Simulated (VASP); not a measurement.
# ZrReF (P4mm) in VASP: reference runs

Reference runs on ZrReF: the cell as given.

All numbers are computed with VASP 6.6.1; they aren't measurements. Logs are shortened: lines on timing, memory, paths and dates and some standing lists are left out, and cuts for length are marked.

**1. The structure**

The structure is tetragonal, space group P4mm (No. 99). The conventional cell has a = 2.827 Å, b = 2.827 Å, c = 6.880 Å, α = 90.00°, β = 90.00°, γ = 90.00°. Zr (site symmetry 4mm) is surrounded by 1 F at 1.98 Å. Around Re (site symmetry 4mm) lie 4 F at 2.14 Å and 4 Zr at 2.34 Å. Around F (site symmetry 4mm) lie 1 Zr at 1.98 Å and 4 Re at 2.14 Å.

The cell was built by a generator and needn't be a form met in nature.

**2. Single point, PBE**

INCAR reads:

```
  ALGO = Normal
  EDIFF = 1E-7
  ENCUT = 520
  GGA = PE
  ISIF = 2
  ISMEAR = -1
  LASPH = T
  LCHARG = F
  LREAL = F
  LWAVE = F
  NBANDS = 20
  NELM = 100
  PREC = Accurate
  SIGMA = 0.05
```

KPOINTS reads:

```
k-points
0
Gamma
  9 9 4
```

POSCAR reads:

```
ZrReF
1.0
    2.8274673000      0.0000000000      0.0000000000
    0.0000000000      2.8274673000      0.0000000000
    0.0000000000      0.0000000000      6.8803522300
Zr Re F
1 1 1
Direct
    0.5000000000      0.5000000000      0.8060067500
    0.0000000000      0.0000000000      0.6298399700
    0.5000000000      0.5000000000      0.5182283500
```

Potentials or basis: VASP PAW PBE potentials, release 64 (Zr_sv, Re, F).

Command:

```sh
> cat potpaw_PBE.64/Zr_sv/POTCAR potpaw_PBE.64/Re/POTCAR potpaw_PBE.64/F/POTCAR > POTCAR
> mpirun -np 1 vasp_std > vasp.out
```

OUTCAR:

```text
EDIFF = 1E-7
   ENCUT = 520
   GGA = PE
   ISIF = 2
   ISMEAR = -1
   LASPH = T
   LREAL = F
   NELM = 100
   PREC = Accurate

 ion  position               nearest neighbor table
   1  0.500  0.500  0.806-   3 1.98   2 2.34   2 2.34   2 2.34   2 2.34
   2  0.000  0.000  0.630-   3 2.14   3 2.14   3 2.14   3 2.14   1 2.34   1 2.34   1 2.34   1 2.34

   3  0.500  0.500  0.518-   1 1.98   2 2.14   2 2.14   2 2.14   2 2.14

  LATTYP: Found a simple tetragonal cell.
 ALAT       =     2.8274673000
 C/A-ratio  =     2.4333976312

  Lattice vectors:

 A1 = (   2.8274673000,   0.0000000000,   0.0000000000)
 A2 = (   0.0000000000,   2.8274673000,   0.0000000000)
 A3 = (   0.0000000000,   0.0000000000,   6.8803522300)

Analysis of symmetry for initial positions (statically):
=====================================================================
 Subroutine PRICEL returns:
 Original cell was already a primitive cell.

 Routine SETGRP: Setting up the symmetry group for a
 simple tetragonal supercell.

 Subroutine GETGRP returns: Found  8 space group operations
 (whereof  8 operations were pure point group operations)
 out of a pool of 16 trial point group operations.

The static configuration has the point symmetry C_4v.

Analysis of symmetry for dynamics (positions and initial velocities):
=====================================================================
 Subroutine PRICEL returns:
 Original cell was already a primitive cell.

 Routine SETGRP: Setting up the symmetry group for a
 simple tetragonal supercell.

 Subroutine GETGRP returns: Found  8 space group operations
 (whereof  8 operations were pure point group operations)
 out of a pool of 16 trial point group operations.

The dynamic configuration has the point symmetry C_4v.

 Subroutine INISYM returns: Found  8 space group operations
 (whereof  8 operations are pure point group operations),
 and found     1 'primitive' translations

----------------------------------------------------------------------------------------

                                     Primitive cell

  volume of cell :      55.0055

  direct lattice vectors                    reciprocal lattice vectors
     2.827467300  0.000000000  0.000000000     0.353673409  0.000000000  0.000000000
     0.000000000  2.827467300  0.000000000     0.000000000  0.353673409  0.000000000
     0.000000000  0.000000000  6.880352230     0.000000000  0.000000000  0.145341396

  length of vectors
     2.827467300  2.827467300  6.880352230     0.353673409  0.353673409  0.145341396

  position of ions in fractional coordinates (direct lattice)
     0.500000000  0.500000000  0.806006750
     0.000000000  0.000000000  0.629839970
     0.500000000  0.500000000  0.518228350

  ion indices of the primitive-cell ions
   primitive index   ion index
                 1           1
                 2           2
                 3           3

----------------------------------------------------------------------------------------

 KPOINTS: k-points

Automatic generation of k-mesh.
 Grid dimensions read from file:
 generate k-points for:    9    9    4

 Generating k-lattice:

  Cartesian coordinates                     Fractional coordinates (reciprocal lattice)
     0.039297045  0.000000000  0.000000000     0.111111111  0.000000000  0.000000000
     0.000000000  0.039297045  0.000000000     0.000000000  0.111111111  0.000000000
     0.000000000  0.000000000  0.036335349     0.000000000  0.000000000  0.250000000

  Length of vectors
     0.039297045  0.039297045  0.036335349

  Shift w.r.t. Gamma in fractional coordinates (k-lattice)
     0.000000000  0.000000000  0.000000000

 Subroutine IBZKPT returns following result:
 ===========================================

 Found     45 irreducible k-points:

 Following reciprocal coordinates:
            Coordinates               Weight
  0.000000  0.000000  0.000000      1.000000
  0.111111  0.000000  0.000000      4.000000
  0.222222  0.000000  0.000000      4.000000
  0.333333  0.000000  0.000000      4.000000
  0.444444  0.000000  0.000000      4.000000
  0.111111  0.111111  0.000000      4.000000
[... 16 lines left out ...]
  0.333333  0.111111  0.250000     16.000000
  0.444444  0.111111  0.250000     16.000000
 [... further k-points ...]
   k-points           NKPTS =     45   k-points in BZ     NKDIM =     45   number of bands    NBANDS=     20
   number of dos      NEDOS =    301   number of ions     NIONS =      3
   total plane-waves  NPLWV =  31104
   dimension x,y,z NGX =    24 NGY =   24 NGZ =   54
   dimension x,y,z NGXF=    48 NGYF=   48 NGZF=  108
   ions per type =               1   1   1
   NGX,Y,Z   is equivalent  to a cutoff of  14.11, 14.11, 13.05 a.u.
   NGXF,Y,Z  is equivalent  to a cutoff of  28.22, 28.22, 26.10 a.u.
 SYSTEM =  unknown system
   PREC   = accura    normal or accurate (medium, high low for compatibility)
   ISTART =      0    job   : 0-new  1-cont  2-samecut
   ICHARG =      2    charge: 1-file 2-atom 10-const
   ISPIN  =      1    spin polarized calculation?
   LNONCOLLINEAR =      F non collinear calculations
   LSORBIT =      F    spin-orbit coupling
   LASPH  =      T    aspherical Exc in radial PAW
   ENCUT  =  520.0 eV  38.22 Ry    6.18 a.u.   5.26  5.26 12.79*2*pi/ulx,y,z
   NELM   =    100;   NELMIN=  2; NELMDL= -5     # of ELM steps
   EDIFF  = 0.1E-06   stopping-criterion for ELM
   LREAL  =      F    real-space projection
   EDIFFG = 0.1E-05   stopping-criterion for IOM
   NSW    =      0    number of steps for IOM
   IBRION =     -1    ionic relax: 0-MD 1-quasi-New 2-CG
   NFREE  =      0    steps in history (QN), initial steepest desc. (CG)
   ISIF   =      2    stress and relaxation
   ISYM   =      2    0-nonsym 1-usesym 2-fastsym
   POTIM  = 0.5000    time-step for ionic-motion
   TEBEG  =    0.0;   TEEND  =   0.0 temperature during run
   PSTRESS=    0.0 pullay stress
   NELECT =      26.0000    total number of electrons
   NUPDOWN=      -1.0000    fix difference up-down
   EMIN   =  10.00;   EMAX   =-10.00  energy-range for DOS
   EFERMI =   0.00;   METHOD = LEGACY
   ISMEAR =    -1;   SIGMA  =   0.05  broadening in eV -4-tet -1-fermi 0-gaus
   EFERMI_NEDOS =   21; number of points for ismear=-14 and -15
   IALGO  =     38    algorithm
   IMIX   =      4    mixing-type and parameters
     AMIX     =   0.40;   BMIX     =  1.00
     AMIX_MAG =   1.60;   BMIX_MAG =  1.00
  volume/ion in A,a.u.               =      18.34       123.73
  Fermi-wavevector in a.u.,A,eV,Ry     =   1.275256  2.409884 22.126849  1.626278
  Thomas-Fermi vector in A             =   2.407978
   LORBIT       =      0    0 simple, 1 ext, 2 COOP (PROOUT), +10 PAW based schemes
   GGA     = PE    functional components
   LHFCALC =     F    Hartree Fock is set to
   AEXX    =    0.0000 exact exchange contribution
   IVDW    =     0    specifies the selected vdW correction
   LEPSILON=     F    determine dielectric tensor
   LRPA    =     F    only Hartree local field effects (RPA)
 non-spin polarized calculation
  energy-cutoff  :      520.00
  volume of cell :       55.01
 maximum number of plane-waves:      1506
 NGX is ok and might be reduce to    24
   NGX = 11   NGY = 11   NGZ = 25

 number of electron      26.0000013 magnetization

 Free energy of the ion-electron system (eV)
  ---------------------------------------------------
  ext. energy  EPLUGINS =         0.00000000
  ---------------------------------------------------
  free energy    TOTEN  =       -15.18558194 eV

  energy without entropy =      -15.15891908  energy(sigma->0) =      -15.17225051

 E-fermi :   6.1702     XC(G=0):  -9.7512

 val. band max:        6.1643854267   @ k =   0.2222   0.0000   0.0000
 cond. band min:       6.1893177981   @ k =   0.2222   0.0000   0.2500
 fundamental gap:      0.0249323714
 Fermi energy:         6.1701762769

 k-point     1 :       0.0000    0.0000    0.0000
  band No.  band energies     occupation
      1     -41.7525      2.00000
      2     -23.2588      2.00000
      3     -19.2574      2.00000
      4     -19.2370      2.00000
      5     -19.2370      2.00000
      6      -3.6469      2.00000
[... 12 lines left out ...]
     19      11.2556      0.00000
     20      12.5824      0.00000

 k-point     2 :       0.1111    0.0000    0.0000
  band No.  band energies     occupation
      1     -41.7256      2.00000
      2     -23.1900      2.00000
      3     -19.4619      2.00000
      4     -19.2372      2.00000
      5     -19.2340      2.00000
      6      -3.6240      2.00000
[... 12 lines left out ...]
     19      11.4629      0.00000
     20      12.7305      0.00000

 k-point     3 :       0.2222    0.0000    0.0000
  band No.  band energies     occupation
      1     -41.6573      2.00000
      2     -23.0128      2.00000
      3     -19.9584      2.00000
      4     -19.2355      2.00000
      5     -19.2269      2.00000
      6      -4.2814      2.00000
[... 12 lines left out ...]
     19      12.2177      0.00000
     20      12.8000      0.00000

 k-point     4 :       0.3333    0.0000    0.0000
  band No.  band energies     occupation
      1     -41.5789      2.00000
      2     -22.8035      2.00000
      3     -20.4919      2.00000
      4     -19.2326      2.00000
      5     -19.2202      2.00000
      6      -5.0433      2.00000
[... 12 lines left out ...]
     19      13.0086      0.00000
     20      13.1407      0.00000

 k-point     5 :       0.4444    0.0000    0.0000
  band No.  band energies     occupation
      1     -41.5273      2.00000
      2     -22.6592      2.00000
      3     -20.8293      2.00000
      4     -19.2300      2.00000
      5     -19.2167      2.00000
      6      -5.4943      2.00000
[... 12 lines left out ...]
     19      12.7513      0.00000
     20      13.7151      0.00000
[... 353 lines left out ...]
      6      -3.6521      2.00000
[... 12 lines left out ...]
     19      11.6588      0.00000
     20      12.9729      0.00000

 k-point    22 :       0.2222    0.1111    0.2500
  band No.  band energies     occupation
      1     -41.6356      2.00000
      2     -22.9809      2.00000
      3     -19.9467      2.00000
      4     -19.4281      2.00000
      5     -19.2215      2.00000
      6      -4.2645      2.00000
[... 12 lines left out ...]
     19      12.2758      0.00000
     20      13.0189      0.00000

 k-point    23 :       0.3333    0.1111    0.2500
  band No.  band energies     occupation
      1     -41.5614      2.00000
      2     -22.8101      2.00000
      3     -20.4716      2.00000
      4     -19.4068      2.00000
      5     -19.2115      2.00000
      6      -4.9351      2.00000
[... 12 lines left out ...]
     19      12.8559      0.00000
     20      13.2368      0.00000

 k-point    24 :       0.4444    0.1111    0.2500
  band No.  band energies     occupation
      1     -41.5126      2.00000
      2     -22.6972      2.00000
      3     -20.7993      2.00000
      4     -19.3931      2.00000
      5     -19.2018      2.00000
      6      -5.3376      2.00000
[... 12 lines left out ...]
     19      12.7383      0.00000
     20      13.8951      0.00000

 [... further k-points ...]
[... 5 lines left out ...]
  --------------------------------------------------------------------------------------
  -------------------------------------------------------------------------------------
  Total       35.6849329     35.6849329     23.8859797      0.0000000     -0.0000000      0.0000000
  in kB     1039.4165147   1039.4165147    695.7413061      0.0000000     -0.0000000      0.0000000
  external PRESSURE =     924.8581119 kB  Pullay stress =       0.0000000 kB

 VOLUME and BASIS-vectors are now :
 -----------------------------------------------------------------------------
  energy-cutoff  :      520.00
  volume of cell :       55.01
      direct lattice vectors                 reciprocal lattice vectors
     2.827467300  0.000000000  0.000000000     0.353673409  0.000000000  0.000000000
     0.000000000  2.827467300  0.000000000     0.000000000  0.353673409  0.000000000
     0.000000000  0.000000000  6.880352230     0.000000000  0.000000000  0.145341396

 POSITION                                       TOTAL-FORCE (eV/Angst)
 -----------------------------------------------------------------------------------
      1.41373      1.41373      5.54561        -0.000000      0.000000     14.000336
      0.00000      0.00000      4.33352        -0.000000     -0.000000     -4.527159
      1.41373      1.41373      3.56559         0.000000      0.000000     -9.473177
 -----------------------------------------------------------------------------------
    total drift:                                0.000000     -0.000000      0.000267

  FREE ENERGIE OF THE ION-ELECTRON SYSTEM (eV)
  ---------------------------------------------------
  free  energy   TOTEN  =       -15.1855819410 eV

  energy  without entropy=      -15.1589190789  energy(sigma->0) =      -15.17225051
```

Run time: 35 s. Hardware: 1 thread of Intel Xeon Platinum 8488C (Sapphire Rapids), shared host; peak memory 0.21 GiB.

Results:

```yaml
Free_energy: -15.1856 eV
Pressure: 92.5 GPa
Largest_force: 14.000 eV/Å
Band_gap_on_the_k_mesh: none (metal or under the smearing width)
```

Forces on the atoms (eV/Å):
```
Zr   0.000  0.000 14.000
Re   0.000  0.000 -4.527
F    0.000  0.000 -9.473
```

Levels at points of the mesh, in eV from the Fermi level:
```
           k point  band 11  band 12  band 13  band 14  band 15  band 16
(0.00, 0.00, 0.00)    -1.34    -1.08    -0.51     0.16     0.16     0.86
(0.00, 0.00, 0.50)    -1.30    -1.08    -0.70     0.17     0.17     0.86
```

Caveat: the pressure on the cell as given is tens of GPa; forces of over 1 eV/Å show positions far from the minimum, so gaps and moduli don't describe the material at rest.
